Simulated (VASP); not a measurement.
VASP runs on CdSe (space group F-43m) share one base input (PBE GGA, plane waves, VASP's PBE PAW potentials (set 64)) and change the settings named in each case.

### KPOINTS
```
kpoints
0
Gamma
  6 6 6
0 0 0
```

### POSCAR
```
CdSe
1
    0.0000000000     3.0954460000     3.0954460000
    3.0954460000     0.0000000000     3.0954460000
    3.0954460000     3.0954460000     0.0000000000
Cd Se
1 1
Direct
  0.0000000000   0.0000000000   0.0000000000
  0.7500000000   0.7500000000   0.7500000000
```

**INCAR**
```
SYSTEM  =  CdSe
PREC  =  Accurate; ENCUT  =  300; LREAL  =  F
LASPH  =  T
EDIFF  =  1E-6; NELM  =  100; ALGO  =  Normal
LMAXMIX  =  4
ISMEAR  =  0; SIGMA  =  0.01
GGA  =  PE
ISIF  =  2
LWAVE  =  F; LCHARG  =  F
```

POTCAR, in this order: Cd Se (PBE.64 set). Program: vasp_std.

```tsv
change	E(σ→0) (eV/atom)	pressure (GPa)
base run	-2.7458	0.35
GGA removed, POTCAR Cd Se (LDA.64 set)	-3.3470	-3.91
GGA_COMPAT = .FALSE., LNONCOLLINEAR = .TRUE., LSORBIT = .TRUE., MAGMOM = 0.0 0.0 0.0 0.0 0.0 0.0, program vasp_ncl	-2.7696	0.33
KPOINTS 5×5×5 Γ-centred mesh	-2.7414	0.38
```
 Energies of different potentials or functionals have different zeros.  At 300 eV the pressure can carry a Pulay error.

Left out are runs that ran out of time, are held back, or changed the cell or the kind of run, fixed moments of cells without a moment, rows past the twelfth, gaps on odd meshes, pressures of charged cells and columns that move by less than the noise.

The structure comes from a computed database's CdSe entry; how it stands against other phases isn't given here. The cell was not relaxed at this level, its lattice was scaled by up to 2.5 %.
